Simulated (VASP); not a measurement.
VASP runs on TaS2 (space group R3m) share one base input (LDA (Ceperley-Alder, Perdew-Zunger), plane waves, VASP's LDA PAW potentials (set 64)) and change the settings named in each case.

**POSCAR**
```
TaS2
1
    1.6688150000     0.9634910000     6.3284130000
   -1.6688150000     0.9634910000     6.3284130000
    0.0000000000    -1.9269820000     6.3284130000
Ta S
1 2
Direct
  0.8332500000   0.8332500000   0.8332500000
  0.4181970000   0.4181970000   0.4181970000
  0.5815570000   0.5815570000   0.5815570000
```

File KPOINTS:
```
Automatic mesh
0
Gamma
8 8 8
0 0 0
```

INCAR:
```
SYSTEM = TaS2
PREC = Accurate
ENCUT = 300
EDIFF = 1E-6
NELM = 100
ALGO = Normal
LREAL = .FALSE.
LASPH = .TRUE.
ISMEAR = -1
SIGMA = 0.05
LMAXMIX = 6
LWAVE = .FALSE.
LCHARG = .FALSE.
ISIF = 2
```

POTCAR, in this order: Ta_pv S (LDA.64 set). Program: vasp_std.

```json
[
 {"change": "base run", "E(σ→0) (eV/atom)": "-8.4902", "pressure (GPa)": "-5.47", "−TS (eV)": "-0.0248"},
 {"change": "GGA = PS, POTCAR Ta_pv S (PBE.64 set)", "E(σ→0) (eV/atom)": "-8.2003", "pressure (GPa)": "[?]", "−TS (eV)": "[?]"},
 {"change": "GGA_COMPAT = .FALSE., LNONCOLLINEAR = .TRUE., LSORBIT = .TRUE., MAGMOM = 0.0 0.0 0.0 0.0 0.0 0.0 0.0 0.0 0.0, program vasp_ncl", "E(σ→0) (eV/atom)": "-8.7252", "pressure (GPa)": "[?]", "−TS (eV)": "[?]"},
 {"change": "KPOINTS 3×3×3 Γ-centred mesh", "E(σ→0) (eV/atom)": "-8.5007", "pressure (GPa)": "-5.50", "−TS (eV)": "-0.0367"},
 {"change": "LDAU = .TRUE., LDAUJ = 0 0, LDAUL = 2 -1, LDAUTYPE = 2, LDAUU = 4.0 0", "E(σ→0) (eV/atom)": "-7.3121", "pressure (GPa)": "-1.58", "−TS (eV)": "-0.0217"}
]
```

### Question
Fill in the missing entries.

### Answer

- GGA_COMPAT = .FALSE., LNONCOLLINEAR = .TRUE., LSORBIT = .TRUE., MAGMOM = 0.0 0.0 0.0 0.0 0.0 0.0 0.0 0.0 0.0, program vasp_ncl, pressure (GPa): -5.42
- GGA_COMPAT = .FALSE., LNONCOLLINEAR = .TRUE., LSORBIT = .TRUE., MAGMOM = 0.0 0.0 0.0 0.0 0.0 0.0 0.0 0.0 0.0, program vasp_ncl, −TS (eV): -0.0193
- GGA = PS, POTCAR Ta_pv S (PBE.64 set), pressure (GPa): -2.97
- GGA = PS, POTCAR Ta_pv S (PBE.64 set), −TS (eV): -0.0242

Energies of different potentials or functionals have different zeros.  Unless said otherwise, spin-orbit coupling is left out, though it shifts the bands of the heavy elements here. At 300 eV the pressure can carry a Pulay error.

Left out are runs that ran out of time, are held back, or changed the cell or the kind of run, fixed moments of cells without a moment, rows past the twelfth, gaps on odd meshes, pressures of charged cells and columns that move by less than the noise.

The structure comes from a computed database's TaS2 entry (R3m); how it stands against other phases isn't given here. The cell was not relaxed at this level.
